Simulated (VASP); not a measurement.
Calculation: PBE GGA, VASP's PBE PAW potentials (set 64) (plane waves; VASP 6.6.1).

VASP input:

**KPOINTS**
```
Automatic mesh
0
Gamma
6 6 3
0 0 0
```

INCAR:
```
SYSTEM=MgSe
PREC=Accurate; ENCUT=400; LREAL=.False.
LASPH=.True.; ISYM=-1
EDIFF=1E-6; NELM=100; ALGO=Normal
LMAXMIX=4
ISMEAR=0; SIGMA=0.05
GGA=PE
ISIF=2
LWAVE=.False.; LCHARG=.False.
```

POSCAR:
```
MgSe
1
    4.2214700000     0.0000000000     0.0000000000
   -2.1107350000     3.6559000000     0.0000000000
    0.0000000000     0.0000000000     6.8167200000
Mg Se
2 2
Direct
  0.6666670000   0.3333330000   0.4983100000
  0.3333330000   0.6666670000   0.9983100000
  0.6666670000   0.3333330000   0.8766900000
  0.3333330000   0.6666670000   0.3766900000
```

POTCAR, in this order: Mg Se (PBE.64 set). Program: vasp_std.

Output of the run:

**OSZICAR**
```
       N       E                     dE             d eps       ncg     rms          rms(c)
DAV:   1     0.597141774429E+02    0.59714E+02   -0.51068E+03  2592   0.855E+02
DAV:   2    -0.106425793183E+02   -0.70357E+02   -0.66105E+02  3792   0.144E+02
DAV:   3    -0.156851968574E+02   -0.50426E+01   -0.50286E+01  3328   0.448E+01
DAV:   4    -0.157429377951E+02   -0.57741E-01   -0.57721E-01  3068   0.585E+00
DAV:   5    -0.157436434380E+02   -0.70564E-03   -0.70555E-03  3320   0.654E-01    0.424E+00
DAV:   6    -0.151064943982E+02    0.63715E+00   -0.11535E+00  2720   0.531E+00    0.267E+00
DAV:   7    -0.150381015599E+02    0.68393E-01   -0.41766E-01  3204   0.329E+00    0.136E+00
DAV:   8    -0.150494866382E+02   -0.11385E-01   -0.16617E-02  2792   0.959E-01    0.251E-01
DAV:   9    -0.150494942321E+02   -0.75939E-05   -0.20721E-04  3372   0.109E-01    0.166E-01
DAV:  10    -0.150501644561E+02   -0.67022E-03   -0.16378E-03  2740   0.244E-01    0.924E-02
DAV:  11    -0.150501056147E+02    0.58841E-04   -0.13341E-04  3324   0.601E-02    0.303E-02
DAV:  12    -0.150501083065E+02   -0.26918E-05   -0.35026E-05  2876   0.324E-02    0.785E-03
DAV:  13    -0.150501087361E+02   -0.42963E-06   -0.13864E-06  2640   0.753E-03
   1 F= -.15050109E+02 E0= -.15050109E+02  d E =-.199682E-10
```

OUTCAR:
```
------------------------ aborting loop because EDIFF is reached ----------------------------------------
  FORCE on cell =-STRESS in cart. coord.  units (eV):
  Direction    XX          YY          ZZ          XY          YZ          ZX
  --------------------------------------------------------------------------------------
  Total        0.7075473      0.7076026      0.6914019      0.0000483     -0.0000002     -0.0000012
  in kB       10.7753794     10.7762225     10.5294985      0.0007360     -0.0000029     -0.0000177
  external PRESSURE =      10.6937001 kB  Pullay stress =       0.0000000 kB
  volume of cell :      105.20
      direct lattice vectors                 reciprocal lattice vectors
     4.221470000  0.000000000  0.000000000     0.236884308  0.136765229  0.000000000
    -2.110735000  3.655900000  0.000000000     0.000000000  0.273530458  0.000000000
     0.000000000  0.000000000  6.816720000     0.000000000  0.000000000  0.146698119
 POSITION                                       TOTAL-FORCE (eV/Angst)
 -----------------------------------------------------------------------------------
      2.11074      1.21863      3.39684        -0.000020      0.000012     -0.009948
     -0.00000      2.43727      6.80520         0.000022     -0.000012     -0.009949
      2.11074      1.21863      5.97615        -0.000024      0.000014      0.009946
     -0.00000      2.43727      2.56779         0.000022     -0.000014      0.009951
 -----------------------------------------------------------------------------------
    total drift:                               -0.000003      0.000000      0.000062
  FREE ENERGIE OF THE ION-ELECTRON SYSTEM (eV)
  ---------------------------------------------------
  free  energy   TOTEN  =       -15.0501087361 eV

  energy  without entropy=      -15.0501087361  energy(sigma->0) =      -15.05010874
```
(Selected blocks of OUTCAR.)

The structure comes from a computed database's MgSe entry (P6_3mc); how it stands against other phases isn't given here. The cell was not relaxed at this level. The run is one of a series of settings (ISYM = -1 against the base run), some of them coarse on purpose.
